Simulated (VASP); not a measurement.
A VASP calculation is set up with these files.

**INCAR**
```
SYSTEM = VN
PREC = Accurate
ENCUT = 520
EDIFF = 1E-6
NELM = 60
ALGO = Normal
LREAL = .FALSE.
LASPH = .TRUE.
ISMEAR = 1
SIGMA = 0.1
GGA = PE
LMAXMIX = 4
LWAVE = .FALSE.
LCHARG = .FALSE.
ISIF = 2
```

### POSCAR
```
VN
1
    0.0000000000     2.1114000000     2.1114000000
    2.1114000000     0.0000000000     2.1114000000
    2.1114000000     2.1114000000     0.0000000000
V N
1 1
Direct
  0.0000000000   0.0000000000   0.0000000000
  0.5000000000   0.5000000000   0.5000000000
```

### KPOINTS
```
Automatic mesh
0
Gamma
11 11 11
0 0 0
```

POTCAR, in this order: N V_sv (PBE.64 set). Program: vasp_std.

The resulting files:

File standard output:
```
 POSCAR found type information on POSCAR V N
 POSCAR found :  2 types and       2 ions
 Reading from existing POTCAR
 Reading from existing POTCAR
 WARNING: type information on POSCAR and POTCAR are incompatible
 POTCAR overwrites the type information in POSCAR
 typ   1 type information:  V  N
 WARNING: type information on POSCAR and POTCAR are incompatible
 POTCAR overwrites the type information in POSCAR
 typ   2 type information:  N  V
 LDA part: xc-table for (Slater+PW92), standard interpolation
 POSCAR, INCAR and KPOINTS ok, starting setup
 WAVECAR not read
 entering main loop
       N       E                     dE             d eps       ncg     rms          rms(c)
DAV:   1     0.165610503967E+03    0.16561E+03   -0.11384E+04  1456   0.158E+03
DAV:   2    -0.158673558115E+02   -0.18148E+03   -0.17664E+03  1521   0.443E+02
DAV:   3    -0.244837895684E+02   -0.86164E+01   -0.85058E+01  1670   0.955E+01
DAV:   4    -0.246359147743E+02   -0.15213E+00   -0.15208E+00  1676   0.116E+01
DAV:   5    -0.246375041821E+02   -0.15894E-02   -0.15891E-02  1664   0.121E+00    0.262E+01
DAV:   6    -0.206898478261E+02    0.39477E+01   -0.35474E+01  1823   0.724E+01    0.111E+01
DAV:   7    -0.194035139744E+02    0.12863E+01   -0.10890E+01  1710   0.397E+01    0.844E+00
DAV:   8    -0.192175401124E+02    0.18597E+00   -0.78270E-01  1548   0.128E+01    0.156E+00
DAV:   9    -0.192157621685E+02    0.17779E-02   -0.28292E-02  1566   0.188E+00    0.496E-01
DAV:  10    -0.192128419679E+02    0.29202E-02   -0.61272E-03  1930   0.113E+00    0.311E-01
DAV:  11    -0.192123884201E+02    0.45355E-03   -0.39415E-03  1486   0.874E-01    0.163E-01
DAV:  12    -0.192123133510E+02    0.75069E-04   -0.19584E-04  1456   0.212E-01    0.797E-02
DAV:  13    -0.192122947911E+02    0.18560E-04   -0.76168E-05  1521   0.121E-01    0.766E-03
DAV:  14    -0.192122949359E+02   -0.14489E-06   -0.11924E-06   983   0.133E-02

 -----------------------------------------------------------------------------
|                                                                             |
|           W    W    AA    RRRRR   N    N  II  N    N   GGGG   !!!           |
|           W    W   A  A   R    R  NN   N  II  NN   N  G    G  !!!           |
|           W    W  A    A  R    R  N N  N  II  N N  N  G       !!!           |
|           W WW W  AAAAAA  RRRRR   N  N N  II  N  N N  G  GGG   !            |
|           WW  WW  A    A  R   R   N   NN  II  N   NN  G    G                |
|           W    W  A    A  R    R  N    N  II  N    N   GGGG   !!!           |
|                                                                             |
|     Your highest band is occupied at some k-points! Unless you are          |
|     performing a calculation for an insulator or semiconductor, without     |
|     unoccupied bands, you have included TOO FEW BANDS!! Please increase     |
|     the parameter NBANDS in file INCAR to ensure that the highest band      |
|     is unoccupied at all k-points. It is always recommended to include      |
|     a few unoccupied bands to accelerate the convergence of                 |
|     molecular-dynamics runs (even for insulators or semiconductors),        |
|     since the presence of unoccupied bands improves wavefunction            |
|     prediction and helps to suppress 'band-crossings'.                      |
|                                                                             |
 -----------------------------------------------------------------------------

   1 F= -.19212295E+02 E0= -.19212361E+02  d E =0.197502E-03
```

**OUTCAR**
```
------------------------ aborting loop because EDIFF is reached ----------------------------------------
  FORCE on cell =-STRESS in cart. coord.  units (eV):
  Direction    XX          YY          ZZ          XY          YZ          ZX
  --------------------------------------------------------------------------------------
  Total       -2.3375980     -2.3375980     -2.3375980      0.0000000      0.0000000      0.0000000
  in kB     -198.9476716   -198.9476716   -198.9476716      0.0000000      0.0000000      0.0000000
  external PRESSURE =    -198.9476716 kB  Pullay stress =       0.0000000 kB
  volume of cell :       18.83
      direct lattice vectors                 reciprocal lattice vectors
     0.000000000  2.111400000  2.111400000    -0.236809700  0.236809700  0.236809700
     2.111400000  0.000000000  2.111400000     0.236809700 -0.236809700  0.236809700
     2.111400000  2.111400000  0.000000000     0.236809700  0.236809700 -0.236809700
  FREE ENERGIE OF THE ION-ELECTRON SYSTEM (eV)
  ---------------------------------------------------
  free  energy   TOTEN  =       -19.2122949359 eV

  energy  without entropy=      -19.2124924383  energy(sigma->0) =      -19.21236077
```
(Selected blocks of OUTCAR.)

Task: Read input and log: which fault does this run have?
(A) EDIFFG is positive, so the stop tests the energy change and not the forces
(B) POTCAR lists the elements in another order than POSCAR
(C) selective dynamics freezes every atom
(D) POTIM is too large for the ionic optimiser

Result: B, POTCAR lists the elements in another order than POSCAR. The run ends without an error. Against the sound run, the pressure stays essentially unchanged.

To mend it, use POTCAR V_sv N of the PBE.64 set.

The mended run (PBE GGA, plane waves, VASP's PBE PAW potentials (set 64)) converges, and its OSZICAR ends with
```
   1 F= -.19212295E+02 E0= -.19212361E+02  d E =0.197502E-03
```

The compound is VN in the rock salt structure, which distorts at low temperature. The cell was not relaxed at this level. The run is not spin-polarised, so no magnetic state was tried. VASP warned that the highest band is occupied, so more bands are needed.
